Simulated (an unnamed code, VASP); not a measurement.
## SnS2 in two plane-wave programs

One calculation is typed for both programs; each brings its own data sets. How far apart do they land? The cell is taken from a series of runs on this material, whose earlier steps may have relaxed, scaled, displaced or heated it; both programs get it as it stands.

Main program and level: unnamed code; plane waves, with VASP 6.6.1 beside it; PBE.

## Step 1: Set-up

The cell holds 3 atoms: 1 Sn and 2 S. Cell: a = 3.687 Å, b = 3.633 Å, c = 30.000 Å, α = 90.0°, β = 90.0°, γ = 120.5°. Vacuum lies along c.

## Step 2: VASP: zone-centre phonons, PBE, pair 1

Second derivatives magnify differences that forces hide, and they need a tight electronic threshold.

Lines of VASP's logs that name or quote its potential files are left out.

Contents of INCAR:

```
SYSTEM = SnS2
PREC = Accurate
ENCUT = 500
EDIFF = 1E-08
NELM = 120
ISMEAR = 0
SIGMA = 0.01
LREAL = .FALSE.
ALGO = Normal
GGA = PE
NBANDS = 19
LORBIT = 11
LWAVE = .FALSE.
LCHARG = .FALSE.
ISIF = 2
IBRION = 8
LASPH = .TRUE.
GGA_COMPAT = .FALSE.
EFERMI = MIDGAP
NELMDL = -8
KPAR = 2
```

Contents of POSCAR:

```
SnS2
1.0
    3.6869772120      0.0000000000      0.0000000000
   -1.8434886060      3.1304077733      0.0000000000
    0.0000000000      0.0000000000     30.0000000000
Sn S
1 2
Direct
    0.3329735239      0.6659470477      0.3333333333
    0.6668465714      0.3336931428      0.3870934974
    0.6668465714      0.3336931428      0.2795731691
```

Contents of KPOINTS:

```
Automatic mesh
0
Gamma
9 9 1
0 0 0
```

PAW data sets: Sn_d and S (PBE family, release 64).

Command:

```bash
$ mpirun -np 2 vasp_std
```

Numbers of over 12 decimals in the logs are rounded to 6 here.

Output:

```text
[banner, memory and clock lines left out]
running    2 mpi-ranks, on    1 nodes
 distrk:  each k-point on    1 cores,    2 groups
 distr:  one band on    1 cores,    1 groups

 POSCAR found type information on POSCAR SnS
 POSCAR found :  2 types and       3 ions
 LDA part: xc-table for (Slater+PW92), standard interpolation
 POSCAR, INCAR and KPOINTS ok, starting setup
 FFT: planning ... GRIDC
 FFT: planning ... GRID_SOFT
 FFT: planning ... GRID
 WAVECAR not read
 entering main loop
       N       E                     dE             d eps       ncg     rms          rms(c)
DAV:   1     0.182158404671E+03    0.18216E+03   -0.10417E+04  1134   0.101E+03
DAV:   2     0.110341942993E+02   -0.17112E+03   -0.16652E+03  1295   0.221E+02
DAV:   3    -0.121880869467E+02   -0.23222E+02   -0.22969E+02  1177   0.917E+01
DAV:   4    -0.129744578332E+02   -0.78637E+00   -0.78523E+00  1403   0.202E+01
DAV:   5    -0.129893617585E+02   -0.14904E-01   -0.14900E-01  1419   0.284E+00
DAV:   6    -0.129897307429E+02   -0.36898E-03   -0.36898E-03  1397   0.353E-01
DAV:   7    -0.129897359711E+02   -0.52282E-05   -0.52281E-05  1441   0.430E-02
DAV:   8    -0.129897361305E+02   -0.15939E-06   -0.15934E-06  1408   0.658E-03    0.770E+00
DAV:   9    -0.123724370275E+02    0.61730E+00   -0.15253E+00  1496   0.119E+01    0.573E+00
DAV:  10    -0.123498732153E+02    0.22564E-01   -0.42049E-01  1132   0.380E+00    0.998E-01
DAV:  11    -0.123428688933E+02    0.70043E-02   -0.56075E-02  1303   0.209E+00    0.637E-01
DAV:  12    -0.123431615561E+02   -0.29266E-03   -0.40886E-03  1067   0.430E-01    0.152E-01
DAV:  13    -0.123432005634E+02   -0.39007E-04   -0.55540E-04  1477   0.202E-01    0.105E-01
DAV:  14    -0.123432904877E+02   -0.89924E-04   -0.14655E-04  1166   0.731E-02    0.277E-02
[...]
DAV:  20    -0.123433708366E+02   -0.56675E-05   -0.16304E-07  1244   0.170E-03    0.172E-03
DAV:  21    -0.123433773874E+02   -0.65507E-05   -0.20033E-07   951   0.116E-03    0.153E-03
DAV:  22    -0.123433786101E+02   -0.12227E-05   -0.22056E-08  1072   0.708E-04    0.223E-04
DAV:  23    -0.123433792204E+02   -0.61031E-06   -0.89455E-09  1016   0.389E-04    0.306E-04
DAV:  24    -0.123433793796E+02   -0.15919E-06   -0.10132E-09  1037   0.159E-04    0.189E-04
DAV:  25    -0.123433795219E+02   -0.14233E-06   -0.16771E-09   995   0.150E-04    0.553E-05
DAV:  26    -0.123433795516E+02   -0.29723E-07   -0.73441E-11   978   0.905E-05    0.800E-05
DAV:  27    -0.123433795616E+02   -0.99885E-08    0.13550E-10   887   0.553E-05
   1 F= -.12343380E+02 E0= -.12343380E+02  d E =0.000000E+00
 Linear response reoptimize wavefunctions to high precision
DAV:   1    -0.123433795641E+02   -0.24957E-08    0.26446E-10   933   0.331E-05
DAV:   2    -0.123433795641E+02    0.63665E-10    0.28954E-10   686   0.135E-05
 Linear response DOF=           6
 Linear response progress:
  Degree of freedom:   1/  6
       N       E                     dE             d eps       ncg     rms          rms(c)
RMM:   1    -0.206700208249E+00   -0.20670E+00    0.90153E-01  1827   0.143E+01
RMM:   2    -0.211858270064E+00   -0.51581E-02   -0.16019E-02  2755   0.993E-01    0.909E-02
RMM:   3    -0.211686743563E+00    0.17153E-03   -0.14851E-03  2965   0.260E-01    0.503E-02
RMM:   4    -0.211317364194E+00    0.36938E-03   -0.14067E-04  3059   0.918E-02    0.217E-02
RMM:   5    -0.211168558984E+00    0.14881E-03   -0.26365E-05  3035   0.366E-02    0.572E-03
RMM:   6    -0.211166973743E+00    0.15852E-05   -0.35752E-06  3323   0.147E-02    0.217E-03
RMM:   7    -0.211175515403E+00   -0.85417E-05    0.37758E-08  3347   0.590E-03    0.367E-04
RMM:   8    -0.211178701434E+00   -0.31860E-05    0.21167E-07  3479   0.258E-03    0.757E-05
RMM:   9    -0.211179292333E+00   -0.59090E-06    0.33151E-07  3396   0.108E-03    0.466E-05
RMM:  10    -0.211179395183E+00   -0.10285E-06    0.50909E-08  3550   0.479E-04    0.108E-05
RMM:  11    -0.211179349855E+00    0.45328E-07    0.14155E-07  3532   0.212E-04    0.137E-05
RMM:  12    -0.211179374430E+00   -0.24575E-07    0.71366E-08  3363   0.102E-04    0.564E-06
RMM:  13    -0.211179328548E+00    0.45882E-07    0.51135E-08  3503   0.499E-05    0.346E-06
RMM:  14    -0.211179320540E+00    0.80077E-08    0.27654E-08  3388   0.261E-05    0.978E-07
 first order change of Fermi-energy   0.10734E-03
 force on displaced ion       1 direction 1 :  -4.649  -0.002   0.000
 Linear response progress:
  Degree of freedom:   2/  6
       N       E                     dE             d eps       ncg     rms          rms(c)
RMM:   1    -0.206390673238E+00   -0.20639E+00    0.91348E-01  1112   0.143E+01
RMM:   2    -0.211535641283E+00   -0.51450E-02   -0.16087E-02  1681   0.100E+00    0.912E-02
RMM:   3    -0.211383290871E+00    0.15235E-03   -0.14550E-03  1806   0.258E-01    0.503E-02
RMM:   4    -0.211013237947E+00    0.37005E-03   -0.13916E-04  1838   0.891E-02    0.216E-02
RMM:   5    -0.210865876608E+00    0.14736E-03   -0.25710E-05  1837   0.365E-02    0.561E-03
RMM:   6    -0.210866225805E+00   -0.34920E-06   -0.34198E-06  2042   0.142E-02    0.234E-03
RMM:   7    -0.210875440264E+00   -0.92145E-05   -0.68501E-07  1994   0.587E-03    0.344E-04
RMM:   8    -0.210876978293E+00   -0.15380E-05   -0.14181E-07  2099   0.248E-03    0.170E-04
RMM:   9    -0.210878174433E+00   -0.11961E-05   -0.63815E-08  2012   0.106E-03    0.694E-05
[...]
Degree of freedom:   3/  6
       N       E                     dE             d eps       ncg     rms          rms(c)
RMM:   1    -0.239279432223E+00   -0.23928E+00    0.10349E+00  1106   0.144E+01
RMM:   2    -0.242969699308E+00   -0.36903E-02   -0.17935E-02  1722   0.103E+00    0.198E-01
RMM:   3    -0.241719768796E+00    0.12499E-02   -0.23609E-03  1914   0.325E-01    0.106E-01
RMM:   4    -0.240898913182E+00    0.82086E-03   -0.37871E-04  1888   0.143E-01    0.623E-02
RMM:   5    -0.240297103779E+00    0.60181E-03   -0.11643E-04  1895   0.895E-02    0.240E-02
RMM:   6    -0.240237780199E+00    0.59324E-04   -0.81777E-06  2059   0.328E-02    0.141E-02
RMM:   7    -0.240337795381E+00   -0.10002E-03    0.45399E-07  1879   0.163E-02    0.428E-03
RMM:   8    -0.240344204495E+00   -0.64091E-05    0.36793E-06  1957   0.530E-03    0.121E-03
RMM:   9    -0.240352622111E+00   -0.84176E-05   -0.47360E-06  1951   0.209E-03    0.473E-04
RMM:  10    -0.240354909964E+00   -0.22879E-05    0.10122E-06  1907   0.955E-04    0.312E-04
RMM:  11    -0.240355548249E+00   -0.63829E-06    0.37733E-07  1907   0.604E-04    0.145E-04
RMM:  12    -0.240355256220E+00    0.29203E-06    0.10228E-06  1896   0.386E-04    0.156E-04
RMM:  13    -0.240354030642E+00    0.12256E-05    0.39508E-07  1879   0.305E-04    0.118E-04
RMM:  14    -0.240354300941E+00   -0.27030E-06   -0.51408E-07  2073   0.917E-05    0.428E-05
RMM:  15    -0.240354519209E+00   -0.21827E-06    0.53837E-09  1879   0.635E-05    0.304E-05
RMM:  16    -0.240354530180E+00   -0.10971E-07   -0.61685E-08  1972   0.251E-05    0.157E-05
RMM:  17    -0.240354517669E+00    0.12511E-07   -0.25738E-08  1864   0.318E-05    0.633E-06
RMM:  18    -0.240354521797E+00   -0.41280E-08    0.15134E-09  1934   0.114E-05    0.270E-06
 first order change of Fermi-energy  -0.79644E-03
 force on displaced ion       1 direction 3 :  -0.000  -0.008 -16.356
 Linear response progress:
  Degree of freedom:   4/  6
       N       E                     dE             d eps       ncg     rms          rms(c)
RMM:   1    -0.101150058994E+00   -0.10115E+00    0.80621E-03  3589   0.177E+00
RMM:   2    -0.100442144660E+00    0.70791E-03   -0.36838E-03  2757   0.383E-01    0.124E-01
RMM:   3    -0.100853889783E+00   -0.41175E-03   -0.33133E-04  2991   0.116E-01    0.587E-02
RMM:   4    -0.101284058714E+00   -0.43017E-03   -0.96837E-05  3036   0.567E-02    0.135E-02
RMM:   5    -0.101341622510E+00   -0.57564E-04   -0.83474E-06  3199   0.181E-02    0.622E-03
RMM:   6    -0.101327989274E+00    0.13633E-04   -0.92579E-07  3172   0.538E-03    0.303E-03
RMM:   7    -0.101344953911E+00   -0.16965E-04   -0.17682E-07  3109   0.251E-03    0.470E-04
RMM:   8    -0.101343765767E+00    0.11881E-05    0.31516E-07  3360   0.645E-04    0.151E-04
RMM:   9    -0.101343110868E+00    0.65490E-06   -0.90719E-08  3180   0.257E-04    0.357E-05
RMM:  10    -0.101343501809E+00   -0.39094E-06   -0.16391E-07  3431   0.926E-05    0.205E-05
RMM:  11    -0.101343585852E+00   -0.84043E-07    0.25643E-07  3402   0.311E-05    0.143E-05
RMM:  12    -0.101343592203E+00   -0.63508E-08    0.65557E-08  3385   0.138E-05    0.351E-06
 first order change of Fermi-energy  -0.22075E-03
 force on displaced ion       2 direction 1 :  -0.127  -0.003   0.002
 Linear response progress:
  Degree of freedom:   5/  6
       N       E                     dE             d eps       ncg     rms          rms(c)
RMM:   1    -0.101084316266E+00   -0.10108E+00    0.48421E-03  2170   0.177E+00
RMM:   2    -0.100085753557E+00    0.99856E-03   -0.38099E-03  1682   0.390E-01    0.122E-01
RMM:   3    -0.100500030283E+00   -0.41428E-03   -0.32715E-04  1836   0.118E-01    0.585E-02
RMM:   4    -0.100933202982E+00   -0.43317E-03   -0.91175E-05  1851   0.551E-02    0.133E-02
RMM:   5    -0.100991536076E+00   -0.58333E-04   -0.80779E-06  1970   0.174E-02    0.616E-03
RMM:   6    -0.100979194402E+00    0.12342E-04   -0.81249E-07  1925   0.531E-03    0.288E-03
RMM:   7    -0.100986731069E+00   -0.75367E-05   -0.78918E-08  1939   0.186E-03    0.149E-03
RMM:   8    -0.100994780125E+00   -0.80491E-05   -0.36878E-08  1852   0.106E-03    0.203E-04
RMM:   9    -0.100994486167E+00    0.29396E-06   -0.22449E-08  2044   0.301E-04    0.791E-05
RMM:  10    -0.100994391318E+00    0.94849E-07   -0.63763E-08  1982   0.110E-04    0.181E-05
RMM:  11    -0.100994516155E+00   -0.12484E-06   -0.12306E-07  2167   0.425E-05    0.131E-05
RMM:  12    -0.100994530705E+00   -0.14550E-07    0.19939E-07  2004   0.180E-05    0.399E-06
RMM:  13    -0.100994540361E+00   -0.96564E-08    0.89991E-09  2205   0.675E-06    0.114E-06
 first order change of Fermi-energy   0.48987E-01
 force on displaced ion       2 direction 2 :  -0.000  -0.368  -0.134
 Linear response progress:
  Degree of freedom:   6/  6
       N       E                     dE             d eps       ncg     rms          rms(c)
RMM:   1    -0.143652491208E+00   -0.14365E+00    0.40199E-03  2144   0.189E+00
RMM:   2    -0.140719154440E+00    0.29333E-02   -0.49125E-03  1812   0.385E-01    0.180E-01
RMM:   3    -0.140493224918E+00    0.22593E-03   -0.50685E-04  1877   0.126E-01    0.812E-02
RMM:   4    -0.140452605165E+00    0.40620E-04   -0.13790E-04  1923   0.626E-02    0.429E-02
RMM:   5    -0.140470294153E+00   -0.17689E-04   -0.27583E-05  1940   0.290E-02    0.139E-02
RMM:   6    -0.140478083130E+00   -0.77890E-05   -0.29168E-06  1954   0.103E-02    0.490E-03
RMM:   7    -0.140476880828E+00    0.12023E-05   -0.77783E-07  1814   0.461E-03    0.985E-04
RMM:   8    -0.140479883970E+00   -0.30031E-05   -0.15017E-07  1916   0.184E-03    0.730E-04
RMM:   9    -0.140482116266E+00   -0.22323E-05   -0.21575E-07  1857   0.877E-04    0.231E-04
RMM:  10    -0.140483385643E+00   -0.12694E-05   -0.67055E-07  1934   0.585E-04    0.177E-04
RMM:  11    -0.140484757591E+00   -0.13719E-05    0.52008E-07  1950   0.487E-04    0.110E-04
RMM:  12    -0.140486091787E+00   -0.13342E-05   -0.16118E-07  1966   0.321E-04    0.445E-05
RMM:  13    -0.140486469156E+00   -0.37737E-06   -0.32229E-08  1981   0.190E-04    0.381E-05
RMM:  14    -0.140486472585E+00   -0.34294E-08    0.27546E-07  2065   0.106E-04    0.118E-05
RMM:  15    -0.140486540364E+00   -0.67779E-07   -0.91756E-08  1916   0.575E-05    0.823E-06
RMM:  16    -0.140486590809E+00   -0.50445E-07    0.13800E-07  1899   0.464E-05    0.431E-06
RMM:  17    -0.140486586600E+00    0.42093E-08   -0.62470E-08  1933   0.222E-05    0.290E-06
 first order change of Fermi-energy   0.27442E+00
 force on displaced ion       2 direction 3 :   0.000  -0.146 -11.207
 Linear response finished
```

From OUTCAR (step 2):

```text
ion  position               nearest neighbor table
   1  0.333  0.666  0.333-   2 2.64   3 2.64   2 2.66   2 2.66   3 2.66   3 2.66
   2  0.667  0.334  0.387-   1 2.64   1 2.66   1 2.66
   3  0.667  0.334  0.280-   1 2.64   1 2.66   1 2.66

  LATTYP: Found a base centered orthorhombic cell.
 ALAT       =     3.6869772120
 B/A-ratio  =     1.6980890270
 C/A-ratio  =     8.1367467915

 Subroutine GETGRP returns: Found  4 space group operations
 (whereof  2 operations were pure point group operations)

The static configuration has the point symmetry C_1h.
 The point group associated with its full space group is C_2v.

 Found     25 irreducible k-points:

   k-points           NKPTS =     25   k-points in BZ     NKDIM =     25   number of bands    NBANDS=     19

   dimension x,y,z NGX =    28 NGY =   28 NGZ =  224
   dimension x,y,z NGXF=    56 NGYF=   56 NGZF=  448

   ENCUT  =  500.0 eV  36.75 Ry    6.06 a.u.   6.72  6.62 54.70*2*pi/ulx,y,z

   NELECT =      26.0000    total number of electrons

 k-points in reciprocal lattice and weights: Automatic mesh
   0.00000000  0.00000000  0.00000000       0.012
   0.11111111 -0.00000000  0.00000000       0.049
   0.22222222 -0.00000000  0.00000000       0.049
   0.33333333 -0.00000000  0.00000000       0.049
   0.44444444 -0.00000000  0.00000000       0.049
   0.00000000  0.11111111  0.00000000       0.025
   0.11111111  0.11111111  0.00000000       0.049
   0.22222222  0.11111111  0.00000000       0.049
   0.33333333  0.11111111  0.00000000       0.049
[...]
0.00000000  0.44444444  0.00000000       0.025
   0.11111111  0.44444444  0.00000000       0.025

 average (electrostatic) potential at core
       1-111.1897       2 -94.8914       3 -94.8914

  Total       -1.2467233     -0.3403833     -0.0553523      0.0000000      0.0000000      0.0000000
  in kB       -5.7688339     -1.5750206     -0.2561261      0.0000000      0.0000000      0.0000000
  external PRESSURE =      -2.5333269 kB  Pullay stress =       0.0000000 kB

  energy-cutoff  :      500.00
  volume of cell :      346.25
      direct lattice vectors                 reciprocal lattice vectors
     3.686977212  0.000000000  0.000000000     0.271224893  0.159723600  0.000000000
    -1.843488606  3.130407773  0.000000000     0.000000000  0.319447201  0.000000000
     0.000000000  0.000000000 30.000000000     0.000000000  0.000000000  0.033333333

 POSITION                                       TOTAL-FORCE (eV/Angst)
 -----------------------------------------------------------------------------------
      0.00000      2.08469     10.00000         0.000000      0.000823      0.000000
      1.84349      1.04460     11.61280         0.000000     -0.000412     -0.009176
      1.84349      1.04460      8.38720         0.000000     -0.000412      0.009176
 -----------------------------------------------------------------------------------
    total drift:                               -0.000000      0.000172      0.000020

 Eigenvectors and eigenvalues of the dynamical matrix
 ----------------------------------------------------

   1 f  =   10.412947 THz    65.426477 2PiTHz  347.338534 cm-1    43.064470 meV
             X         Y         Z           dx          dy          dz
      0.000000  2.084686 10.000000    -0.000000    0.010843   -0.000000
      1.843489  1.044596 11.612805     0.000000   -0.010261   -0.706991
      1.843489  1.044596  8.387195     0.000000   -0.010261    0.706991

   2 f  =    9.804428 THz    61.603035 2PiTHz  327.040500 cm-1    40.547836 meV
             X         Y         Z           dx          dy          dz
      0.000000  2.084686 10.000000    -0.000000   -0.000000    0.591879
      1.843489  1.044596 11.612805     0.000000   -0.007919   -0.569892
      1.843489  1.044596  8.387195     0.000000    0.007919   -0.569892

   3 f  =    5.429310 THz    34.113360 2PiTHz  181.102282 cm-1    22.453811 meV
             X         Y         Z           dx          dy          dz
      0.000000  2.084686 10.000000    -0.000000   -0.591271   -0.000000
      1.843489  1.044596 11.612805     0.000000    0.570119   -0.012809
      1.843489  1.044596  8.387195     0.000000    0.570119    0.012809

   4 f  =    5.233386 THz    32.882333 2PiTHz  174.566962 cm-1    21.643535 meV
             X         Y         Z           dx          dy          dz
      0.000000  2.084686 10.000000    -0.591186    0.000000    0.000000
      1.843489  1.044596 11.612805     0.570306   -0.000000   -0.000000
      1.843489  1.044596  8.387195     0.570306   -0.000000   -0.000000

   5 f/i=    0.003609 THz     0.022676 2PiTHz    0.120381 cm-1     0.014925 meV
             X         Y         Z           dx          dy          dz
      0.000000  2.084686 10.000000    -0.000000   -0.000000   -0.806003
      1.843489  1.044596 11.612805    -0.000000   -0.000316   -0.418545
      1.843489  1.044596  8.387195    -0.000000    0.000316   -0.418545

   6 f/i=    0.006073 THz     0.038158 2PiTHz    0.202573 cm-1     0.025116 meV
             X         Y         Z           dx          dy          dz
      0.000000  2.084686 10.000000    -0.000000   -0.806400    0.000000
      1.843489  1.044596 11.612805    -0.000000   -0.418162   -0.000115
      1.843489  1.044596  8.387195    -0.000000   -0.418162    0.000115

   7 f/i=    0.006855 THz     0.043069 2PiTHz    0.228644 cm-1     0.028348 meV
             X         Y         Z           dx          dy          dz
      0.000000  2.084686 10.000000     0.806535   -0.000000   -0.000000
      1.843489  1.044596 11.612805     0.418032   -0.000000   -0.000000
      1.843489  1.044596  8.387195     0.418032   -0.000000   -0.000000

   8 f/i=    3.685686 THz    23.157849 2PiTHz  122.941258 cm-1    15.242767 meV
             X         Y         Z           dx          dy          dz
      0.000000  2.084686 10.000000     0.000000    0.000000    0.006269
      1.843489  1.044596 11.612805     0.000000    0.707062   -0.006570
      1.843489  1.044596  8.387195    -0.000000   -0.707062   -0.006570

   9 f/i=    3.984049 THz    25.032515 2PiTHz  132.893555 cm-1    16.476693 meV
             X         Y         Z           dx          dy          dz
      0.000000  2.084686 10.000000     0.000000   -0.000000   -0.000000
      1.843489  1.044596 11.612805     0.707107   -0.000000    0.000000
      1.843489  1.044596  8.387195    -0.707107    0.000000    0.000000

 ELASTIC MODULI CONTR FROM IONIC RELAXATION (kBar)
 Direction    XX          YY          ZZ          XY          YZ          ZX
 --------------------------------------------------------------------------------
 XX          -2.3016     -2.4919    -27.8283     -0.0000     -0.0000     -0.0000
 YY          -2.4919     -4.1652    -33.0113     -0.0000     -0.0000     -0.0000
 ZZ         -27.8283    -33.0113   -342.1247     -0.0000     -0.0000     -0.0000
 XY          -0.0000     -0.0000     -0.0000     -0.0212      0.0000     -0.0000
 YZ          -0.0000      0.0000     -0.0000      0.0000     -0.0352     -0.0000
 ZX          -0.0000     -0.0000     -0.0000     -0.0000     -0.0000      0.0000
 --------------------------------------------------------------------------------
```

(Part 1 of 3 ends here.)

[Lines on the potential files, build, host, timing and source positions are cut from VASP's logs without a mark.]

[Logs are printed without paths, hosts, clocks, repeated set-up lines and the standing remarks that a program may print on its own settings, such as how far it seeks lower states.]

[Hosts, paths, dates, database ids (printed as entryN), source tags and the programs' standing remarks are cut or masked in the printed files.]

[VASP runs that did not converge can be left out without a line of their own.]
